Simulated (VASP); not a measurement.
Level of theory: LDA (Ceperley-Alder, Perdew-Zunger), VASP's LDA PAW potentials (set 64) (plane waves; VASP).

VASP ran on this input.

**KPOINTS**
```
Regular mesh
0
Gamma
 15 15 15
```

INCAR:
```
PREC=Accurate
ISIF=3
LASPH=.TRUE.
PSTRESS=300   # kbar
ALGO=Normal   # blocked Davidson
SYSTEM=NbN
ISMEAR=1   # Methfessel-Paxton
EDIFFG=-0.02
NSW=40   # most ionic steps
LCHARG=.FALSE.
LWAVE=.FALSE.
NELM=100   # most electronic steps
LMAXMIX=4
LREAL=.FALSE.
IBRION=2
ENCUT=620
EDIFF=1E-6   # SCF stop (eV)
SIGMA=0.1   # width (eV)
```

POSCAR:
```
NbN
1
   -0.0000000000     2.1255842380     2.1255842380
    2.1255842380     0.0000000000     2.1255842380
    2.1255842380     2.1255842380     0.0000000000
Nb N
1 1
Direct
  0.0000000000   0.0000000000   0.0000000000
  0.5000000000   0.5000000000   0.5000000000
```

POTCAR, in this order: Nb_sv N (LDA.64 set). Program: vasp_std.

The resulting files:

OSZICAR:
```
       N       E                     dE             d eps       ncg     rms          rms(c)
DAV:   1     0.209050416292E+03    0.20905E+03   -0.11492E+04  3120   0.170E+03
DAV:   2    -0.119661381504E+02   -0.22102E+03   -0.21205E+03  3660   0.580E+02
DAV:   3    -0.253940085774E+02   -0.13428E+02   -0.12802E+02  4506   0.121E+02
DAV:   4    -0.261356966953E+02   -0.74169E+00   -0.72649E+00  4606   0.262E+01
DAV:   5    -0.261639687211E+02   -0.28272E-01   -0.28213E-01  4784   0.449E+00    0.143E+01
DAV:   6    -0.228545066594E+02    0.33095E+01   -0.14882E+01  5114   0.409E+01    0.500E+00
DAV:   7    -0.227401832680E+02    0.11432E+00   -0.62032E-01  4703   0.929E+00    0.330E+00
DAV:   8    -0.227237315724E+02    0.16452E-01   -0.14542E-01  4182   0.399E+00    0.903E-01
DAV:   9    -0.227203390940E+02    0.33925E-02   -0.31408E-02  4032   0.161E+00    0.450E-01
DAV:  10    -0.227203152471E+02    0.23847E-04   -0.26859E-03  5149   0.632E-01    0.171E-01
DAV:  11    -0.227202349002E+02    0.80347E-04   -0.47233E-04  4143   0.225E-01    0.349E-02
DAV:  12    -0.227202335177E+02    0.13825E-05   -0.25095E-05  3960   0.634E-02    0.897E-03
DAV:  13    -0.227202331084E+02    0.40926E-06   -0.21690E-06  3086   0.182E-02
   1 F= -.19123770E+02 E0= -.19123773E+02  d E =-.191238E+02
       N       E                     dE             d eps       ncg     rms          rms(c)
DAV:   1    -0.227104457587E+02    0.97878E-02   -0.39835E-02  3185   0.334E+00    0.291E-01
DAV:   2    -0.227095928222E+02    0.85294E-03   -0.27158E-03  4230   0.834E-01    0.102E-01
DAV:   3    -0.227093927029E+02    0.20012E-03   -0.11118E-03  5727   0.395E-01    0.509E-02
DAV:   4    -0.227094110540E+02   -0.18351E-04   -0.33831E-05  4269   0.655E-02    0.261E-02
DAV:   5    -0.227094301691E+02   -0.19115E-04   -0.65571E-05  5477   0.578E-02    0.847E-03
DAV:   6    -0.227094302728E+02   -0.10372E-06   -0.11327E-06  2415   0.870E-03
   2 F= -.19123618E+02 E0= -.19123622E+02  d E =0.151899E-03
       N       E                     dE             d eps       ncg     rms          rms(c)
DAV:   1    -0.227188027313E+02   -0.93726E-02   -0.25435E-02  3155   0.267E+00    0.237E-01
DAV:   2    -0.227182244336E+02    0.57830E-03   -0.17446E-03  4219   0.669E-01    0.872E-02
DAV:   3    -0.227180801947E+02    0.14424E-03   -0.73985E-04  5712   0.316E-01    0.394E-02
DAV:   4    -0.227180912344E+02   -0.11040E-04   -0.22535E-05  4258   0.525E-02    0.200E-02
DAV:   5    -0.227181023357E+02   -0.11101E-04   -0.38044E-05  5420   0.406E-02    0.632E-03
DAV:   6    -0.227181025321E+02   -0.19638E-06   -0.82035E-07  2077   0.780E-03
   3 F= -.19123780E+02 E0= -.19123783E+02  d E =-.997179E-05
```

**OUTCAR**
```
------------------------ aborting loop because EDIFF is reached ----------------------------------------
  FORCE on cell =-STRESS in cart. coord.  units (eV):
  Direction    XX          YY          ZZ          XY          YZ          ZX
  --------------------------------------------------------------------------------------
  Total        3.6030869      3.6030869      3.6030869     -0.0000000      0.0000000      0.0000000
  in kB      300.7315018    300.7315018    300.7315018     -0.0000000      0.0000000      0.0000000
  external PRESSURE =       0.7315018 kB  Pullay stress =     300.0000000 kB
  volume of cell :       19.20
      direct lattice vectors                 reciprocal lattice vectors
     0.000000000  2.125162452  2.125162452    -0.235276131  0.235276131  0.235276131
     2.125162452 -0.000000000  2.125162452     0.235276131 -0.235276131  0.235276131
     2.125162452  2.125162452  0.000000000     0.235276131  0.235276131 -0.235276131
  FREE ENERGIE OF THE ION-ELECTRON SYSTEM (eV)
  ---------------------------------------------------
  free  energy   TOTEN  =       -22.7181025321 eV

  energy  without entropy=      -22.7181128752  energy(sigma->0) =      -22.71810598
  enthalpy is  TOTEN    =       -19.1237797972 eV   P V=        3.5943227349

 reached required accuracy - stopping structural energy minimisation
```
(Selected blocks of OUTCAR.)

### CONTCAR
```
NbN
   1.00000000000000
     0.0000000000000000    2.1251624515536229    2.1251624515536229
     2.1251624515536229   -0.0000000000000000    2.1251624515536229
     2.1251624515536229    2.1251624515536229    0.0000000000000000
  Nb              N
     1     1
Direct
     0.0000000000000000    0.0000000000000000    0.0000000000000000
     0.5000000000000000    0.5000000000000000    0.5000000000000000
```

The compound is NbN in the rock salt structure, the cubic δ form, which competes with hexagonal ones. This run relaxes it under an external pressure of 30 GPa. Symmetry was kept, so distortions that lower it aren't found. VASP warned that the highest band is occupied, so more bands are needed.
